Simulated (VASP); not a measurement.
```xyz
2
Lattice="3.7610 0.0000 0.0000 -1.8805 3.2571 0.0000 0.0000 0.0000 6.1063" Properties=species:S:1:pos:R:3 pbc="T T T"
La     0.0213     2.1493     1.4893
La     1.8592     1.1078     4.6170
```

The numbers are results of PBE GGA, VASP's PBE PAW potentials (set 64) (plane waves; VASP), not measurements. Run with 300 eV cut-off, 10×10×6 Γ-centred mesh, Gaussian smearing of 0.10 eV, potentials La.

At this cut-off the stress carries a Pulay error, which pulls relaxed volumes low.

Which forces act on the atoms, in eV/Å?

| atom | Fx | Fy | Fz |
|---|---|---|---|
| La1 | -0.014 | 0.016 | 0.099 |
| La2 | 0.014 | -0.016 | -0.099 |

Give the stress tensor in GPa (positive for a compressed cell).

```
 0.03  -0.04  -0.03
-0.04  -0.05   0.03
-0.03   0.03  -0.07
```
The pressure is its mean diagonal, -0.03 GPa.

The structure was generated: La was put into an ordered model structure, which need not be its known phase. The cell was not relaxed at this level, atoms are displaced from their ideal sites.
